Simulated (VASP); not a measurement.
# Si5I in VASP: work function with PBE+D3(BJ)

Aim: the work function of Si5I with PBE+D3(BJ).

Everything below comes from runs of VASP 6.6.1. Logs are shortened: lines on timing, memory, paths and dates and some standing lists are left out, and cuts for length are marked.

## 1. The structure

The cell holds a slab with vacuum, 12 atoms: a = 3.832 Å, b = 3.832 Å, c = 32.219 Å, α = 90.00°, β = 90.00°, γ = 120.00°.

The cell was built by a generator and needn't be a form met in nature.

## 2. Work function, PBE+D3(BJ)

INCAR reads:

```
PREC = Accurate
ENCUT = 520
EDIFF = 1E-6
ISMEAR = 0
SIGMA = 0.03
LREAL = F
LASPH = T
NELM = 60
ALGO = Normal
ISIF = 2
LWAVE = F
LCHARG = T
LDIPOL = T
IDIPOL = 3
DIPOL = 0.5 0.5 0.500
GGA = PE
IVDW = 12
LVHAR = T
LVACPOTAV = T
KPAR = 4
```

KPOINTS reads:

```
Automatic mesh
0
Gamma
  8 8 1
```

POSCAR reads:

```
Si5I                                    
1.0
    3.8324339100      0.0000000000      0.0000000000
   -1.9162169100      3.3189851700      0.0000000000
    0.0000000000      0.0000000000     32.2189309200
  Si              I             
    10     2
Direct
     0.0000000000000000    0.0000000000000000    0.2938341858336845
     0.6666669999999968    0.3333330000000032    0.3176220203948479
     0.6666669999999968    0.3333330000000032    0.3905544219474211
     0.3333330000000032    0.6666669999999968    0.4149111207796143
     0.3333330000000032    0.6666669999999968    0.4878223387072199
     0.0000000000000000    0.0000000000000000    0.5121807512927800
     0.0000000000000000    0.0000000000000000    0.5850888792203859
     0.6666669999999968    0.3333330000000032    0.6094455780525788
     0.6666669999999968    0.3333330000000032    0.6823779796051521
     0.3333330000000032    0.6666669999999968    0.7061658141663155
     0.3333330000000032    0.6666669999999968    0.7822938575010522
     1.0000000000000000    0.0000000000000000    0.2177061424989479
```

Potentials or basis: VASP PAW PBE potentials, release 64 (Si, I).

Command:

```bash
cat potpaw_PBE.64/Si/POTCAR potpaw_PBE.64/I/POTCAR > POTCAR
mpirun -np 4 vasp_std > vasp.out
```

OUTCAR:

```text
PREC = Accurate
   ENCUT = 520
   EDIFF = 1E-6
   ISMEAR = 0
   LREAL = F
   LASPH = T
   NELM = 60
   ISIF = 2
   GGA = PE
   IVDW = 12
 IVDW          = 12

 ion  position               nearest neighbor table
   1  0.000  0.000  0.294-   2 2.34   2 2.34   2 2.34  12 2.45
   2  0.667  0.333  0.318-   1 2.34   1 2.34   1 2.34   3 2.35
   3  0.667  0.333  0.391-   4 2.35   4 2.35   4 2.35   2 2.35
   4  0.333  0.667  0.415-   3 2.35   3 2.35   3 2.35   5 2.35
   5  0.333  0.667  0.488-   6 2.35   6 2.35   6 2.35   4 2.35
   6  0.000  0.000  0.512-   5 2.35   5 2.35   5 2.35   7 2.35
   7  0.000  0.000  0.585-   8 2.35   8 2.35   8 2.35   6 2.35
   8  0.667  0.333  0.609-   7 2.35   7 2.35   7 2.35   9 2.35
   9  0.667  0.333  0.682-  10 2.34  10 2.34  10 2.34   8 2.35
  10  0.333  0.667  0.706-   9 2.34   9 2.34   9 2.34  11 2.45
  11  0.333  0.667  0.782-  10 2.45
  12  0.000  0.000  0.218-   1 2.45

  LATTYP: Found a hexagonal cell.
 ALAT       =     3.8324339100
 C/A-ratio  =     8.4069110327

  Lattice vectors:

 A1 = (   3.8324339100,   0.0000000000,   0.0000000000)
 A2 = (  -1.9162169100,   3.3189851700,   0.0000000000)
 A3 = (   0.0000000000,   0.0000000000,  32.2189309200)

Analysis of symmetry for initial positions (statically):
=====================================================================
 Subroutine PRICEL returns:
 Original cell was already a primitive cell.

 Routine SETGRP: Setting up the symmetry group for a
 hexagonal supercell.

 Subroutine GETGRP returns: Found 12 space group operations
 (whereof  6 operations were pure point group operations)
 out of a pool of 24 trial point group operations.

The static configuration has the point symmetry C_3v.
 The point group associated with its full space group is D_3d.

Analysis of symmetry for dynamics (positions and initial velocities):
=====================================================================
 Subroutine PRICEL returns:
 Original cell was already a primitive cell.

 Routine SETGRP: Setting up the symmetry group for a
 hexagonal supercell.

 Subroutine GETGRP returns: Found 12 space group operations
 (whereof  6 operations were pure point group operations)
 out of a pool of 24 trial point group operations.

The dynamic configuration has the point symmetry C_3v.
 The point group associated with its full space group is D_3d.
[... 117 lines left out ...]
   EMIN   =  10.00;   EMAX   =-10.00  energy-range for DOS
   EFERMI =   0.00;   METHOD = LEGACY
   ISMEAR =     0;   SIGMA  =   0.03  broadening in eV -4-tet -1-fermi 0-gaus
   EFERMI_NEDOS =   21; number of points for ismear=-14 and -15
   IALGO  =     38    algorithm
   IMIX   =      4    mixing-type and parameters
     AMIX     =   0.40;   BMIX     =  1.00
     AMIX_MAG =   1.60;   BMIX_MAG =  1.00
  volume/ion in A,a.u.               =      34.15       230.47
  Fermi-wavevector in a.u.,A,eV,Ry     =   0.833059  1.574253  9.442268  0.693987
  Thomas-Fermi vector in A             =   1.946219
   LORBIT       =      0    0 simple, 1 ext, 2 COOP (PROOUT), +10 PAW based schemes
   GGA     = PE    functional components
   LHFCALC =     F    Hartree Fock is set to
   AEXX    =    0.0000 exact exchange contribution
   IVDW    =    12    specifies the selected vdW correction
   LEPSILON=     F    determine dielectric tensor
   LRPA    =     F    only Hartree local field effects (RPA)
 non-spin polarized calculation
 Gauss-broadening in eV      SIGMA  =   0.03
  energy-cutoff  :      520.00
  volume of cell :      409.82
 maximum number of plane-waves:     11088
 NGX is ok and might be reduce to    30
   NGX = 15   NGY = 15   NGZ =119

 number of electron      53.9999999 magnetization

 dipolmoment           0.000000      0.000000     -0.000420 electrons x Angstroem

 Free energy of the ion-electron system (eV)
  ---------------------------------------------------
  ext. energy  EPLUGINS =         0.00000000
  ---------------------------------------------------
  free energy    TOTEN  =       -57.51011369 eV

  energy without entropy =      -57.51011369  energy(sigma->0) =      -57.51011369

 E-fermi :   2.5325     XC(G=0):  -6.4307

 val. band max:        2.3994211240   @ k =   0.0000   0.0000   0.0000
 cond. band min:       2.7122596345   @ k =   0.5000  -0.0000   0.0000
 fundamental gap:      0.3128385105
 Fermi energy:         2.5325011267

 k-point     1 :       0.0000    0.0000    0.0000
  band No.  band energies     occupation
      1     -11.1137      2.00000
      2     -11.1078      2.00000
      3      -9.9287      2.00000
      4      -9.5494      2.00000
      5      -8.9910      2.00000
      6      -8.3694      2.00000
[... 359 lines left out ...]
     33       5.2610      0.00000
     34       5.7155      0.00000

------------------------ aborting loop because EDIFF is reached ----------------------------------------

 Edisp (eV)   -3.60321

 E8    (eV) :    -1.5364

  FORCE on cell =-STRESS in cart. coord.  units (eV):
  Direction    XX          YY          ZZ          XY          YZ          ZX
  --------------------------------------------------------------------------------------
  -------------------------------------------------------------------------------------
  Total       3.39290     3.39290    -0.31545     0.00000     0.00000    -0.00000
  in kB      13.26448    13.26448    -1.23323     0.00000     0.00000    -0.00000
  external pressure =        8.43 kB  Pullay stress =        0.00 kB

 VOLUME and BASIS-vectors are now :
 -----------------------------------------------------------------------------
  energy-cutoff  :      520.00
  volume of cell :      409.82
      direct lattice vectors                 reciprocal lattice vectors
     3.832433910  0.000000000  0.000000000     0.260930788  0.150648455  0.000000000
    -1.916216910  3.318985170  0.000000000     0.000000000  0.301296917  0.000000000
     0.000000000  0.000000000 32.218930920     0.000000000  0.000000000  0.031037653

 POSITION                                       TOTAL-FORCE (eV/Angst)
 -----------------------------------------------------------------------------------
      0.00000      0.00000      9.46702        -0.000000      0.000000      0.004691
      1.91622      1.10633     10.23344         0.000000     -0.000000      0.005214
      1.91622      1.10633     12.58325        -0.000000      0.000000      0.004934
     -0.00000      2.21266     13.36799         0.000000     -0.000000      0.006261
     -0.00000      2.21266     15.71711        -0.000000     -0.000000      0.004514
      0.00000      0.00000     16.50192         0.000000     -0.000000     -0.004514
      0.00000      0.00000     18.85094        -0.000000     -0.000000     -0.006261
      1.91622      1.10633     19.63568         0.000000     -0.000000     -0.004934
      1.91622      1.10633     21.98549        -0.000000     -0.000000     -0.005214
     -0.00000      2.21266     22.75191         0.000000     -0.000000     -0.004691
     -0.00000      2.21266     25.20467         0.000000     -0.000000     -0.003222
      0.00000      0.00000      7.01426        -0.000000     -0.000000      0.003222
 -----------------------------------------------------------------------------------
    total drift:                                0.000961     -0.000555     -0.020592

  FREE ENERGIE OF THE ION-ELECTRON SYSTEM (eV)
  ---------------------------------------------------
  free  energy   TOTEN  =       -61.1133190613 eV

  energy  without entropy=      -61.1133190613  energy(sigma->0) =      -61.11331906

 vacuum level on the upper side and lower side of the slab         6.812         6.818
```

OSZICAR:

```text
N       E                     dE             d eps       ncg     rms          rms(c)
DAV:   1     0.260541434958E+03    0.26054E+03   -0.19633E+04   680   0.124E+03
DAV:   2    -0.331196003058E+02   -0.29366E+03   -0.28762E+03   920   0.202E+02
DAV:   3    -0.574071742628E+02   -0.24288E+02   -0.23580E+02   840   0.577E+01
[... 16 lines left out ...]
DAV:  20    -0.575100815261E+02   -0.24350E-04   -0.79187E-07   526   0.302E-03    0.202E-03
DAV:  21    -0.575101054621E+02   -0.23936E-04   -0.10774E-06   558   0.251E-03    0.789E-04
DAV:  22    -0.575101116353E+02   -0.61733E-05   -0.34810E-07   564   0.154E-03    0.986E-04
DAV:  23    -0.575101132391E+02   -0.16038E-05   -0.86264E-08   460   0.792E-04    0.558E-04
DAV:  24    -0.575101136908E+02   -0.45170E-06   -0.28657E-08   424   0.552E-04
   1 F= -.61113319E+02 E0= -.61113319E+02  d E =-.150382E-11
```

stdout:

```text
POSCAR found type information on POSCAR SiI
 POSCAR found :  2 types and      12 ions
 scaLAPACK will be used
 LDA part: xc-table for (Slater+PW92), standard interpolation
 POSCAR, INCAR and KPOINTS ok, starting setup
 FFT: planning ... GRIDC
 FFT: planning ... GRID_SOFT
 FFT: planning ... GRID
 WAVECAR not read
 entering main loop
 -----------------------------------------------------------------------------
|                                                                             |
|           W    W    AA    RRRRR   N    N  II  N    N   GGGG   !!!           |
|           W    W   A  A   R    R  NN   N  II  NN   N  G    G  !!!           |
|           W    W  A    A  R    R  N N  N  II  N N  N  G       !!!           |
|           W WW W  AAAAAA  RRRRR   N  N N  II  N  N N  G  GGG   !            |
|           WW  WW  A    A  R   R   N   NN  II  N   NN  G    G                |
|           W    W  A    A  R    R  N    N  II  N    N   GGGG   !!!           |
|                                                                             |
|     Did not find any points to average over, which means that no vacuum     |
|     field-free region was found. Please increase the size of  your cell     |
|     in the dimension of the dipole correction to obtain accurate            |
|     workfunction values.                                                    |
|                                                                             |
 -----------------------------------------------------------------------------
```

It took 85 s on 4 MPI ranks of Intel Xeon Platinum 8488C (Sapphire Rapids), shared host; peak memory 0.57 GiB.

Results:

| Item | Value |
| --- | --- |
| Free energy | -61.1133 eV |
| Largest force | 0.006 eV/Å |
| Band gap on the k mesh | 0.31 eV, indirect (least direct gap 1.12 eV) |
| Dispersion energy per atom | -0.300 eV |
| Ionisation potential of the upper face | 4.41 eV |

Forces on the atoms (eV/Å):
```
Si   0.000  0.000  0.005
Si   0.000  0.000  0.005
Si   0.000  0.000  0.005
Si   0.000  0.000  0.006
Si   0.000  0.000  0.005
Si   0.000  0.000 -0.005
Si   0.000  0.000 -0.006
Si   0.000  0.000 -0.005
Si   0.000  0.000 -0.005
Si   0.000  0.000 -0.005
I    0.000  0.000 -0.003
I    0.000  0.000  0.003
```

Caveat: spin-orbit coupling is left out, which moves the levels of the heavy elements. As with any semilocal functional, this PBE gap is likely too small.
